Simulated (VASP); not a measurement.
Output of a VASP run:

### OSZICAR
```
...
DAV:   6    -0.179372311258E+02    0.18481E-06   -0.46173E-07  1408   0.555E-03    0.150E-03
DAV:   7    -0.179372310844E+02    0.41415E-07   -0.56885E-08   632   0.183E-03
  16 F= -.78897669E+01 E0= -.78890834E+01  d E =-.562497E-02
       N       E                     dE             d eps       ncg     rms          rms(c)
DAV:   1    -0.179577048901E+02   -0.20474E-01   -0.29513E-02  1184   0.141E+00    0.190E-01
DAV:   2    -0.179574186483E+02    0.28624E-03   -0.17639E-03  1280   0.379E-01    0.778E-02
DAV:   3    -0.179573066010E+02    0.11205E-03   -0.35434E-04  1680   0.141E-01    0.381E-02
DAV:   4    -0.179573089661E+02   -0.23651E-05   -0.24247E-05  1552   0.283E-02    0.234E-02
DAV:   5    -0.179573104346E+02   -0.14685E-05   -0.19963E-05  1864   0.219E-02    0.419E-03
DAV:   6    -0.179573102715E+02    0.16319E-06   -0.16947E-06  1792   0.893E-03    0.295E-03
DAV:   7    -0.179573100556E+02    0.21582E-06   -0.14450E-07   800   0.326E-03    0.898E-04
DAV:   8    -0.179573100016E+02    0.53991E-07   -0.48282E-08   592   0.147E-03
  17 F= -.78899728E+01 E0= -.78892744E+01  d E =-.205947E-03
       N       E                     dE             d eps       ncg     rms          rms(c)
DAV:   1    -0.179613926437E+02   -0.40826E-02   -0.12309E-03  1184   0.288E-01    0.388E-02
DAV:   2    -0.179613810444E+02    0.11599E-04   -0.73450E-05  1272   0.774E-02    0.159E-02
DAV:   3    -0.179613766454E+02    0.43991E-05   -0.14879E-05  1672   0.288E-02    0.779E-03
DAV:   4    -0.179613764764E+02    0.16893E-06   -0.10060E-06  1520   0.579E-03    0.479E-03
DAV:   5    -0.179613761242E+02    0.35227E-06   -0.86347E-07  1688   0.455E-03    0.848E-04
DAV:   6    -0.179613760241E+02    0.10002E-06   -0.50190E-08   608   0.181E-03    0.527E-04
DAV:   7    -0.179613759748E+02    0.49368E-07   -0.18044E-08   568   0.952E-04
  18 F= -.78899793E+01 E0= -.78892791E+01  d E =-.212388E-03
       N       E                     dE             d eps       ncg     rms          rms(c)
DAV:   1    -0.179465939300E+02    0.14782E-01   -0.15991E-02  1224   0.111E+00    0.242E-01
DAV:   2    -0.179464173030E+02    0.17663E-03   -0.97852E-04  1392   0.283E-01    0.849E-02
DAV:   3    -0.179463680068E+02    0.49296E-04   -0.25094E-04  1520   0.101E-01    0.148E-02
DAV:   4    -0.179463728787E+02   -0.48719E-05   -0.30471E-05  1784   0.337E-02    0.130E-02
DAV:   5    -0.179463767238E+02   -0.38452E-05   -0.24013E-06  1632   0.104E-02    0.821E-03
DAV:   6    -0.179463811568E+02   -0.44330E-05   -0.41636E-06  1872   0.123E-02    0.154E-03
DAV:   7    -0.179463811433E+02    0.13504E-07   -0.94569E-08   664   0.268E-03
  19 F= -.78898910E+01 E0= -.78891822E+01  d E =0.883011E-04
       N       E                     dE             d eps       ncg     rms          rms(c)
DAV:   1    -0.179567628836E+02   -0.10382E-01   -0.74225E-03  1224   0.759E-01    0.165E-01
DAV:   2    -0.179566818889E+02    0.80995E-04   -0.45755E-04  1392   0.193E-01    0.578E-02
DAV:   3    -0.179566581457E+02    0.23743E-04   -0.11685E-04  1520   0.690E-02    0.102E-02
DAV:   4    -0.179566584870E+02   -0.34127E-06   -0.14456E-05  1784   0.232E-02    0.891E-03
DAV:   5    -0.179566587403E+02   -0.25332E-06   -0.11110E-06  1632   0.712E-03    0.564E-03
DAV:   6    -0.179566581184E+02    0.62189E-06   -0.19716E-06  1856   0.848E-03    0.107E-03
DAV:   7    -0.179566581312E+02   -0.12838E-07   -0.43959E-08   600   0.186E-03
  20 F= -.78900029E+01 E0= -.78892993E+01  d E =-.235957E-04
```

**OUTCAR**
```
------------------------ aborting loop because EDIFF is reached ----------------------------------------
  FORCE on cell =-STRESS in cart. coord.  units (eV):
  Direction    XX          YY          ZZ          XY          YZ          ZX
  --------------------------------------------------------------------------------------
  Total       10.0747519     10.0747593     10.0612649      0.0000000     -0.0000000      0.0000000
  in kB      300.2412898    300.2415105    299.8393586      0.0000000     -0.0000000      0.0000000
  external PRESSURE =       0.1073863 kB  Pullay stress =     300.0000000 kB
  volume of cell :       53.76
      direct lattice vectors                 reciprocal lattice vectors
     1.676598511 -2.903954872  0.000000000     0.298222858 -0.172178984 -0.000000000
     1.676598511  2.903954872  0.000000000     0.298222858  0.172178984  0.000000000
    -0.000000000 -0.000000000  5.521099698    -0.000000000 -0.000000000  0.181123337
  FREE ENERGIE OF THE ION-ELECTRON SYSTEM (eV)
  ---------------------------------------------------
  free  energy   TOTEN  =       -17.9566581312 eV

  energy  without entropy=      -17.9552510127  energy(sigma->0) =      -17.95595457
  enthalpy is  TOTEN    =        -7.8900028571 eV   P V=       10.0666552741

 reached required accuracy - stopping structural energy minimisation
```
(Selected blocks of OUTCAR.)

### POSCAR
```
ZrSe2
1
    1.9013990759    -3.2933200383     0.0000000000
    1.9013990759     3.2933200383     0.0000000000
   -0.0000000000    -0.0000000000     6.7256119047
Zr Se
1 2
Direct
  0.0000000000   0.0000000000   0.0000000000
  0.3333330000   0.6666670000   0.2350660435
  0.6666670000   0.3333330000   0.7649339565
```

**Question.** Reconstruct the remaining input files.

**Answer.** Several could match; the one computed here: the input of the run itself, PBE GGA, plane waves, VASP's PBE PAW potentials (set 64).

**INCAR**
```
ISIF = 3   # ions, shape and volume
ISMEAR = 0
EDIFF = 1E-7
LREAL = F
GGA = PE
ALGO = Normal   # blocked Davidson
NELM = 100
IBRION = 2
SYSTEM = ZrSe2
PSTRESS = 300   # kbar
SIGMA = 0.05   # width (eV)
LMAXMIX = 4
NSW = 40   # most ionic steps
PREC = Accurate
ENCUT = 480
LCHARG = F
LWAVE = F
LASPH = T   # aspherical one-centre terms
EDIFFG = -0.01   # ionic stop
```

KPOINTS:
```
K-points
0
gamma
 8 8 4
```

POTCAR, in this order: Zr_sv Se (PBE.64 set). Program: vasp_std.

Energy and stress use the plane-wave basis of the starting cell. Without a dispersion term in the relaxation, distances and binding between the weakly bound layers, chains or molecules are unreliable, and so is what depends on them.

The compound is ZrSe2 in the 1T layered structure. This run relaxes it under an external pressure of 30 GPa. Symmetry was kept, so distortions that lower it aren't found.
